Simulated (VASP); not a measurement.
Computed with PBE GGA, VASP's PBE PAW potentials (set 64) (plane waves; VASP).

VASP ran on this input.

**INCAR**
```
ALGO = Fast
EDIFF = 1E-5
EDIFFG = -0.03
ENCUT = 400
GGA = PE
IBRION = 2
ISIF = 2
ISMEAR = 0
ISPIN = 2
ISYM = 0
LASPH = .TRUE.
LCHARG = .FALSE.
LMAXMIX = 4
LORBIT = 10
LREAL = Auto
LWAVE = .FALSE.
MAGMOM = 64*0.0156
NELECT = 259.0
NELM = 100
NELMIN = 4
NSW = 60
NUPDOWN = 1
PREC = Normal
SIGMA = 0.05
SYSTEM = Ga32Sb31Te
```

File KPOINTS:
```
Automatic
0
gamma
  1 1 1
0 0 0
```

POSCAR:
```
Ga32Sb31Te
1
   12.4495035576    -0.0000000000    -0.0000000000
   -0.0000000000    12.4495035576     0.0000000000
    0.0000000000     0.0000000000    12.4495035576
Ga Sb Te
32 31 1
Direct
  0.5000000000   0.0000000000   0.0000000000
  0.7500000000   0.2500000000   0.0000000000
  0.7500000000   0.0000000000   0.2500000000
  0.0000000000   0.0000000000   0.0000000000
  0.2500000000   0.2500000000   0.0000000000
  0.5000000000   0.5000000000   0.0000000000
  0.7500000000   0.7500000000   0.0000000000
  0.2500000000   0.0000000000   0.2500000000
  0.4980090000   0.2464700000   0.2535020000
  0.7491070000   0.4990060000   0.2512420000
  0.5000000000   0.0000000000   0.5000000000
  0.7522100000   0.2484590000   0.5039190000
  0.7500000000   0.0000000000   0.7500000000
  0.0000000000   0.5000000000   0.0000000000
  0.2500000000   0.7500000000   0.0000000000
  0.0000000000   0.2500000000   0.2500000000
  0.2500000000   0.5000000000   0.2500000000
  0.5000000000   0.7500000000   0.2500000000
  0.0000000000   0.0000000000   0.5000000000
  0.2500000000   0.2500000000   0.5000000000
  0.4995640000   0.4977410000   0.5031610000
  0.7500000000   0.7500000000   0.5000000000
  0.2500000000   0.0000000000   0.7500000000
  0.5000000000   0.2500000000   0.7500000000
  0.7500000000   0.5000000000   0.7500000000
  0.0000000000   0.7500000000   0.2500000000
  0.0000000000   0.5000000000   0.5000000000
  0.2500000000   0.7500000000   0.5000000000
  0.0000000000   0.2500000000   0.7500000000
  0.2500000000   0.5000000000   0.7500000000
  0.5000000000   0.7500000000   0.7500000000
  0.0000000000   0.7500000000   0.7500000000
  0.6250000000   0.1250000000   0.1250000000
  0.8750000000   0.3750000000   0.1250000000
  0.8750000000   0.1250000000   0.3750000000
  0.1250000000   0.1250000000   0.1250000000
  0.3750000000   0.3750000000   0.1250000000
  0.6250000000   0.6250000000   0.1250000000
  0.8750000000   0.8750000000   0.1250000000
  0.3750000000   0.1250000000   0.3750000000
  0.8750000000   0.6250000000   0.3750000000
  0.6250000000   0.1250000000   0.6250000000
  0.8750000000   0.3750000000   0.6250000000
  0.8750000000   0.1250000000   0.8750000000
  0.1250000000   0.6250000000   0.1250000000
  0.3750000000   0.8750000000   0.1250000000
  0.1250000000   0.3750000000   0.3750000000
  0.3750000000   0.6250000000   0.3750000000
  0.6250000000   0.8750000000   0.3750000000
  0.1250000000   0.1250000000   0.6250000000
  0.3750000000   0.3750000000   0.6250000000
  0.6250000000   0.6250000000   0.6250000000
  0.8750000000   0.8750000000   0.6250000000
  0.3750000000   0.1250000000   0.8750000000
  0.6250000000   0.3750000000   0.8750000000
  0.8750000000   0.6250000000   0.8750000000
  0.1250000000   0.8750000000   0.3750000000
  0.1250000000   0.6250000000   0.6250000000
  0.3750000000   0.8750000000   0.6250000000
  0.1250000000   0.3750000000   0.8750000000
  0.3750000000   0.6250000000   0.8750000000
  0.6250000000   0.8750000000   0.8750000000
  0.1250000000   0.8750000000   0.8750000000
  0.6253820000   0.3788300000   0.3782570000
```

POTCAR, in this order: Ga Sb Te (PBE.64 set). Program: vasp_gam.

Output

**OSZICAR**
```
       N       E                     dE             d eps       ncg     rms          rms(c)
DAV:   1     0.168374420598E+04    0.16837E+04   -0.83312E+04   648   0.108E+03
DAV:   2    -0.126079034637E+02   -0.16964E+04   -0.16330E+04   824   0.196E+02
DAV:   3    -0.217217766448E+03   -0.20461E+03   -0.19655E+03   768   0.744E+01
DAV:   4    -0.224553982892E+03   -0.73362E+01   -0.72558E+01   744   0.144E+01
DAV:   5    -0.224715920299E+03   -0.16194E+00   -0.16114E+00   848   0.239E+00    0.208E+01
RMM:   6    -0.222426706734E+03    0.22892E+01   -0.19064E+00   648   0.218E+00    0.127E+01
RMM:   7    -0.221774356000E+03    0.65235E+00   -0.37526E+00   654   0.318E+00    0.218E+00
RMM:   8    -0.221806888781E+03   -0.32533E-01   -0.35751E-01   660   0.117E+00    0.155E+00
RMM:   9    -0.221807831827E+03   -0.94305E-03   -0.15698E-01   648   0.727E-01    0.496E-01
RMM:  10    -0.221808239712E+03   -0.40789E-03   -0.18229E-02   687   0.299E-01    0.469E-01
RMM:  11    -0.221813228892E+03   -0.49892E-02   -0.11036E-02   664   0.191E-01    0.104E-01
RMM:  12    -0.221813938788E+03   -0.70990E-03   -0.39731E-03   655   0.976E-02    0.524E-02
RMM:  13    -0.221813940834E+03   -0.20465E-05   -0.41102E-04   666   0.428E-02    0.399E-02
RMM:  14    -0.221813963975E+03   -0.23140E-04   -0.49362E-04   652   0.357E-02    0.122E-02
RMM:  15    -0.221813952895E+03    0.11080E-04   -0.47741E-05   494   0.144E-02    0.105E-02
RMM:  16    -0.221813953277E+03   -0.38214E-06   -0.14651E-05   398   0.694E-03
   1 F= -.22181395E+03 E0= -.22180118E+03  d E =-.221814E+03  mag=     1.0000
       N       E                     dE             d eps       ncg     rms          rms(c)
DAV:   1    -0.221902702425E+03   -0.88750E-01   -0.11408E+00   712   0.180E+00    0.694E-01
RMM:   2    -0.221908776624E+03   -0.60742E-02   -0.93266E-02   651   0.450E-01    0.285E-01
RMM:   3    -0.221909892600E+03   -0.11160E-02   -0.13414E-02   663   0.185E-01    0.215E-01
RMM:   4    -0.221910088322E+03   -0.19572E-03   -0.22376E-03   709   0.771E-02    0.123E-01
RMM:   5    -0.221910116077E+03   -0.27754E-04   -0.39703E-04   659   0.385E-02    0.303E-02
RMM:   6    -0.221910124055E+03   -0.79787E-05   -0.10154E-04   564   0.185E-02    0.178E-02
RMM:   7    -0.221910125878E+03   -0.18225E-05   -0.16968E-05   401   0.821E-03
   2 F= -.22191013E+03 E0= -.22189804E+03  d E =-.961726E-01  mag=     1.0000
       N       E                     dE             d eps       ncg     rms          rms(c)
DAV:   1    -0.221929811600E+03   -0.19688E-01   -0.18340E+00   688   0.227E+00    0.824E-01
RMM:   2    -0.221939145384E+03   -0.93338E-02   -0.14690E-01   649   0.572E-01    0.356E-01
RMM:   3    -0.221940899652E+03   -0.17543E-02   -0.21594E-02   663   0.236E-01    0.270E-01
RMM:   4    -0.221941209983E+03   -0.31033E-03   -0.35926E-03   704   0.988E-02    0.133E-01
RMM:   5    -0.221941265703E+03   -0.55720E-04   -0.60928E-04   668   0.482E-02    0.332E-02
RMM:   6    -0.221941280490E+03   -0.14787E-04   -0.16902E-04   627   0.233E-02    0.234E-02
RMM:   7    -0.221941283585E+03   -0.30953E-05   -0.24346E-05   422   0.982E-03
   3 F= -.22194128E+03 E0= -.22192998E+03  d E =-.127330E+00  mag=     1.0000
       N       E                     dE             d eps       ncg     rms          rms(c)
DAV:   1    -0.221942609495E+03   -0.13290E-02   -0.60377E-02   712   0.412E-01    0.153E-01
RMM:   2    -0.221942901854E+03   -0.29236E-03   -0.47370E-03   648   0.103E-01    0.632E-02
RMM:   3    -0.221942958339E+03   -0.56486E-04   -0.70768E-04   659   0.423E-02    0.479E-02
RMM:   4    -0.221942967017E+03   -0.86780E-05   -0.10706E-04   593   0.174E-02    0.237E-02
RMM:   5    -0.221942968792E+03   -0.17753E-05   -0.23343E-05   420   0.877E-03
   4 F= -.22194297E+03 E0= -.22193152E+03  d E =-.129016E+00  mag=     1.0000
       N       E                     dE             d eps       ncg     rms          rms(c)
DAV:   1    -0.221955671343E+03   -0.12704E-01   -0.23958E-01   688   0.904E-01    0.228E-01
RMM:   2    -0.221956883866E+03   -0.12125E-02   -0.16844E-02   648   0.212E-01    0.990E-02
RMM:   3    -0.221957103343E+03   -0.21948E-03   -0.26032E-03   666   0.877E-02    0.704E-02
RMM:   4    -0.221957122732E+03   -0.19389E-04   -0.41352E-04   677   0.373E-02    0.296E-02
RMM:   5    -0.221957131028E+03   -0.82956E-05   -0.97042E-05   619   0.186E-02
   5 F= -.22195713E+03 E0= -.22194598E+03  d E =-.141622E-01  mag=     1.0000
       N       E                     dE             d eps       ncg     rms          rms(c)
DAV:   1    -0.221961623043E+03   -0.45003E-02   -0.40201E-01   672   0.117E+00    0.290E-01
RMM:   2    -0.221963679627E+03   -0.20566E-02   -0.28497E-02   648   0.275E-01    0.132E-01
RMM:   3    -0.221964057762E+03   -0.37814E-03   -0.44150E-03   665   0.114E-01    0.963E-02
RMM:   4    -0.221964090646E+03   -0.32883E-04   -0.70830E-04   671   0.493E-02    0.342E-02
RMM:   5    -0.221964108545E+03   -0.17900E-04   -0.18178E-04   708   0.247E-02    0.158E-02
RMM:   6    -0.221964110553E+03   -0.20084E-05   -0.25898E-05   426   0.101E-02
   6 F= -.22196411E+03 E0= -.22195324E+03  d E =-.211418E-01  mag=     1.0000
       N       E                     dE             d eps       ncg     rms          rms(c)
DAV:   1    -0.221967624736E+03   -0.35162E-02   -0.11707E-01   704   0.638E-01    0.149E-01
RMM:   2    -0.221968245693E+03   -0.62096E-03   -0.78562E-03   648   0.148E-01    0.626E-02
RMM:   3    -0.221968354588E+03   -0.10890E-03   -0.12260E-03   672   0.610E-02    0.382E-02
RMM:   4    -0.221968365106E+03   -0.10518E-04   -0.19346E-04   669   0.259E-02    0.192E-02
RMM:   5    -0.221968368297E+03   -0.31905E-05   -0.39123E-05   459   0.125E-02
   7 F= -.22196837E+03 E0= -.22195736E+03  d E =-.425774E-02  mag=     1.0000
       N       E                     dE             d eps       ncg     rms          rms(c)
DAV:   1    -0.221969141271E+03   -0.77616E-03   -0.67709E-02   704   0.486E-01    0.111E-01
RMM:   2    -0.221969504071E+03   -0.36280E-03   -0.45561E-03   648   0.112E-01    0.479E-02
RMM:   3    -0.221969569045E+03   -0.64973E-04   -0.71931E-04   671   0.468E-02    0.306E-02
RMM:   4    -0.221969575639E+03   -0.65942E-05   -0.11600E-04   655   0.201E-02    0.149E-02
RMM:   5    -0.221969577662E+03   -0.20233E-05   -0.22724E-05   419   0.959E-03
   8 F= -.22196958E+03 E0= -.22195847E+03  d E =-.546711E-02  mag=     1.0000
       N       E                     dE             d eps       ncg     rms          rms(c)
DAV:   1    -0.221970851992E+03   -0.12764E-02   -0.47662E-02   704   0.408E-01    0.972E-02
RMM:   2    -0.221971079093E+03   -0.22710E-03   -0.30562E-03   648   0.932E-02    0.352E-02
RMM:   3    -0.221971123145E+03   -0.44052E-04   -0.49326E-04   670   0.390E-02    0.207E-02
RMM:   4    -0.221971127851E+03   -0.47065E-05   -0.77223E-05   567   0.165E-02
   9 F= -.22197113E+03 E0= -.22195985E+03  d E =-.155019E-02  mag=     1.0000
```

### OUTCAR
```
------------------------ aborting loop because EDIFF is reached ----------------------------------------
  FORCE on cell =-STRESS in cart. coord.  units (eV):
  Direction    XX          YY          ZZ          XY          YZ          ZX
  --------------------------------------------------------------------------------------
  Total       35.0113811     34.9877376     34.9940258      0.0089431      0.0029184     -0.0734567
  in kB       29.0712513     29.0516191     29.0568405      0.0074258      0.0024232     -0.0609938
  external PRESSURE =      29.0599036 kB  Pullay stress =       0.0000000 kB
  volume of cell :     1929.55
      direct lattice vectors                 reciprocal lattice vectors
    12.449503558  0.000000000  0.000000000     0.080324488  0.000000000  0.000000000
     0.000000000 12.449503558  0.000000000     0.000000000  0.080324488  0.000000000
     0.000000000  0.000000000 12.449503558     0.000000000  0.000000000  0.080324488
  FREE ENERGIE OF THE ION-ELECTRON SYSTEM (eV)
  ---------------------------------------------------
  free  energy   TOTEN  =      -221.9711278514 eV

  energy  without entropy=     -221.9485699123  energy(sigma->0) =     -221.95984888

 total charge

# of ion       s       p       d       tot
------------------------------------------
    1        1.116   1.080   0.086   2.282
    2        1.113   1.085   0.086   2.284
    3        1.114   1.084   0.086   2.284
    4        1.113   1.081   0.085   2.279
    5        1.116   1.080   0.086   2.281
    6        1.114   1.085   0.086   2.284
    7        1.116   1.080   0.086   2.281
    8        1.116   1.080   0.086   2.281
    9        1.129   1.029   0.086   2.243
   10        1.129   1.026   0.085   2.241
   11        1.114   1.085   0.086   2.285
   12        1.129   1.027   0.085   2.241
   13        1.116   1.081   0.086   2.283
   14        1.116   1.080   0.086   2.282
   15        1.113   1.080   0.085   2.278
   16        1.114   1.085   0.086   2.284
   17        1.114   1.085   0.086   2.284
   18        1.114   1.085   0.086   2.284
   19        1.116   1.081   0.086   2.283
   20        1.114   1.086   0.086   2.285
   21        1.129   1.027   0.085   2.241
   22        1.114   1.085   0.086   2.284
   23        1.113   1.081   0.085   2.279
   24        1.114   1.086   0.086   2.285
   25        1.114   1.085   0.086   2.285
   26        1.116   1.080   0.086   2.281
   27        1.114   1.085   0.086   2.285
   28        1.116   1.081   0.086   2.283
   29        1.116   1.081   0.086   2.283
   30        1.116   1.081   0.086   2.283
   31        1.116   1.081   0.086   2.283
   32        1.113   1.080   0.085   2.279
   33        1.134   1.344   0.023   2.501
   34        1.134   1.343   0.023   2.500
   35        1.134   1.343   0.023   2.500
   36        1.133   1.344   0.023   2.500
   37        1.134   1.344   0.023   2.501
   38        1.134   1.343   0.023   2.500
   39        1.133   1.344   0.023   2.500
   40        1.134   1.343   0.023   2.500
   41        1.134   1.344   0.023   2.501
   42        1.134   1.344   0.023   2.500
   43        1.134   1.344   0.023   2.500
   44        1.133   1.344   0.023   2.500
   45        1.133   1.344   0.023   2.500
   46        1.133   1.344   0.023   2.500
   47        1.142   1.343   0.023   2.507
   48        1.134   1.343   0.023   2.500
   49        1.142   1.343   0.023   2.507
   50        1.133   1.345   0.023   2.501
   51        1.134   1.344   0.023   2.500
   52        1.134   1.344   0.023   2.500
   53        1.133   1.345   0.023   2.501
   54        1.133   1.345   0.023   2.501
   55        1.142   1.343   0.023   2.507
   56        1.133   1.345   0.023   2.501
   57        1.147   1.336   0.022   2.505
   58        1.133   1.345   0.023   2.501
   59        1.133   1.345   0.023   2.501
   60        1.147   1.336   0.022   2.505
   61        1.133   1.344   0.023   2.500
   62        1.147   1.336   0.022   2.505
   63        1.142   1.340   0.022   2.504
   64        1.382   2.016   0.022   3.420
--------------------------------------------------
tot         72.316  78.065   3.467 153.848

 magnetization (x)

# of ion       s       p       d       tot
------------------------------------------
    1        0.006   0.002   0.000   0.009
    2        0.011   0.002   0.000   0.013
    3        0.011   0.002   0.000   0.014
    4        0.009   0.002   0.000   0.011
    5        0.006   0.002   0.000   0.009
    6        0.011   0.002   0.000   0.013
    7        0.006   0.002   0.000   0.009
    8        0.007   0.002   0.000   0.009
    9        0.008   0.009   0.000   0.017
   10        0.008   0.009   0.000   0.017
   11        0.011   0.002   0.000   0.014
   12        0.008   0.009   0.000   0.017
   13        0.007   0.002   0.000   0.009
   14        0.006   0.002   0.000   0.009
   15        0.009   0.002   0.000   0.011
   16        0.011   0.002   0.000   0.014
   17        0.011   0.002   0.000   0.014
...
```
(Selected blocks of OUTCAR.)

### CONTCAR
```
Ga32Sb31Te
   1.00000000000000
    12.4495035575999999    0.0000000000000000    0.0000000000000000
     0.0000000000000000   12.4495035575999999    0.0000000000000000
     0.0000000000000000    0.0000000000000000   12.4495035575999999
  Ga              Sb              Te
    32    31     1
Direct
     0.4994986075360517    0.9999228918173076    0.0001247876003520
     0.7497491135330577    0.2499655036190228    0.9992780690122232
     0.7498987880255379    0.9991810307622986    0.2499106056652535
     0.0001174837049035    0.9998455998186738    0.9997889933736837
     0.2501466716820298    0.2496321102669626    0.0001917335569922
     0.4999284578198858    0.4996127449268199    0.9993592190513853
     0.7505759168296935    0.7501158588953665    0.9999180511207325
     0.2495359126799096    0.9995252205604810    0.2494073157033683
     0.4952389740972247    0.2450093948097588    0.2465218691441418
     0.7544311462450819    0.5045341209291418    0.2457265202354158
     0.5001172271275361    0.9988189130107186    0.5002045507401330
     0.7555748879410396    0.2448356740774712    0.5061135060414640
     0.7506231780403052    0.9994817199167655    0.7504505734054872
     0.0000112001484753    0.5004978066262302    0.0000226259596324
     0.2498684990296332    0.7500788735179695    0.9997817440980685
     0.0008468299388127    0.2500090275123415    0.2499907225020540
     0.2493309758187961    0.4998629535671222    0.2499890189495236
     0.5000076462081841    0.7507013073950596    0.2502583766586716
     0.0001934299756571    0.9996389894260469    0.5004676706303053
     0.2487062358050341    0.2499334023893888    0.5000918554674368
     0.4947074085366991    0.5047660816262876    0.5063184523962286
     0.7500156088765110    0.7508827626601300    0.4998558643256581
     0.2499033165741817    0.9998165357868359    0.7500679000912642
     0.5000910521709416    0.2497451553741852    0.7512525228265423
     0.7499483588004600    0.5001509952388918    0.7511430273452554
     0.0002232104204399    0.7501528149277523    0.2493416970851350
     0.0009716916399641    0.5001506824618739    0.4998368299006848
     0.2499312176571776    0.7500682256891597    0.5004242855390292
     0.0005226050099719    0.2494484462532749    0.7506674215630121
     0.2494175332594568    0.5005862476024897    0.7505689253794066
     0.4993884753319804    0.7503629413220273    0.7506156521856944
     0.0001677830544833    0.7501385926105781    0.7500585896108510
     0.6256936024288384    0.1246216738737512    0.1247821321310724
     0.8754486907197195    0.3738625111713795    0.1244901042699040
     0.8757445537941591    0.1242560284224357    0.3739591090516938
     0.1251743964714698    0.1249667266093496    0.1248770610780890
     0.3748157673145625    0.3756214713786364    0.1249595224153125
     0.6238400353110249    0.6254936014144920    0.1244197280951079
     0.8750889179171690    0.8748486344035830    0.1249120267687471
     0.3739086268786426    0.1238574279852413    0.3765854092602592
     0.8756707478531058    0.6257101306387570    0.3760484823234344
     0.6239298429566046    0.1239263234462535    0.6261543168569743
     0.8762904104007457    0.3764012501125159    0.6263236797447879
     0.8749731373360421    0.1249308915104362    0.8749217840549059
     0.1248893481941220    0.6249796407168320    0.1249413009676756
     0.3749830024262751    0.8750705437457552    0.1249907700995891
     0.1250048348648739    0.3750656025572076    0.3748902302696124
     0.3744279324518621    0.6254151510788694    0.3742400674033764
     0.6250093894188604    0.8749644918741853    0.3749335381246077
     0.1246578510285317    0.1247912927898274    0.6251531031224651
     0.3737073900429215    0.3734346284464949    0.6264256351895366
     0.6261509163206839    0.6260918705860753    0.6261746827982699
     0.8750565207882860    0.8751651471927755    0.6250053936429457
     0.3748712809953759    0.1248424375938456    0.8753445122374879
     0.6249882599239440    0.3749960713411478    0.8750978562979743
     0.8751553075149845    0.6251246758200536    0.8752746961364772
     0.1249573556157130    0.8748734283565651    0.3750870366767339
     0.1252365092916223    0.6251320933023299    0.6250045430596475
     0.3748715786223515    0.8746857549647080    0.6251376522873134
     0.1250441182761665    0.3750009104327170    0.8754017557201716
     0.3749519588524225    0.6249342872055529    0.8749490309150394
     0.6249781353976882    0.8750480424928856    0.8752842970210694
     0.1250177487368741    0.8750190100627676    0.8749306849368809
     0.6250443883352444    0.3749016230741385    0.3766318798777470
```

File OUTCAR:
```
 val. band max:        3.7220853300   @ k =   0.0000   0.0000   0.0000

 cond. band min:       3.7532998689   @ k =   0.0000   0.0000   0.0000


 Fermi energy:         3.7535154447

 spin component 1

 k-point     1 :       0.0000    0.0000    0.0000
  band No.  band energies     occupation
      1      -8.2001      1.00000
      2      -7.5031      1.00000
      3      -6.8478      1.00000
      4      -6.8468      1.00000
      5      -6.8457      1.00000
      6      -6.8274      1.00000
      7      -6.8269      1.00000
      8      -6.6451      1.00000
      9      -6.2550      1.00000
     10      -6.2527      1.00000
     11      -6.2523      1.00000
     12      -6.2389      1.00000
     13      -6.2386      1.00000
     14      -6.2377      1.00000
     15      -6.2369      1.00000
     16      -6.2365      1.00000
     17      -6.2359      1.00000
     18      -6.2056      1.00000
     19      -6.2046      1.00000
     20      -6.1368      1.00000
     21      -6.1364      1.00000
     22      -6.1359      1.00000
     23      -6.1160      1.00000
     24      -5.6387      1.00000
     25      -5.4009      1.00000
     26      -5.4001      1.00000
     27      -5.3619      1.00000
     28      -5.3618      1.00000
     29      -5.3609      1.00000
     30      -5.3373      1.00000
     31      -5.3363      1.00000
     32      -5.3359      1.00000
     33      -3.0898      1.00000
     34      -3.0892      1.00000
     35      -3.0879      1.00000
     36      -2.9536      1.00000
     37      -2.9526      1.00000
     38      -2.9518      1.00000
     39      -2.9304      1.00000
     40      -2.9301      1.00000
     41      -2.9299      1.00000
     42      -2.6817      1.00000
     43      -2.6132      1.00000
     44      -2.6123      1.00000
     45      -2.6120      1.00000
     46      -2.0438      1.00000
     47      -1.9192      1.00000
     48      -1.9184      1.00000
     49      -1.9182      1.00000
...
```

The cell is charged, with a uniform compensating background. The supercell is sampled at Γ alone, which is coarse: total energies, pressure and levels can be off, energies of defects by several tenths of an eV. Unless said otherwise, spin-orbit coupling is left out, though it shifts the bands of the heavy elements here.

The cell is a supercell with a defect, built from GaSb (zinc blende): Te_Sb, charge -2. Te on an Sb site is a donor, so the electrons added here, like the donor's own, sit in spread-out conduction-band states and not in a level bound to the defect. The "val. band max" and "cond. band min" in the output are therefore the highest filled and lowest empty conduction levels, and their distance isn't the band gap of GaSb. The energy carries no correction for the charge's periodic images or for the filling of the band. The pressure, at a fixed cell, also holds a contribution from the added electrons and the compensating background, so it doesn't show how far GaSb is from its own equilibrium volume.
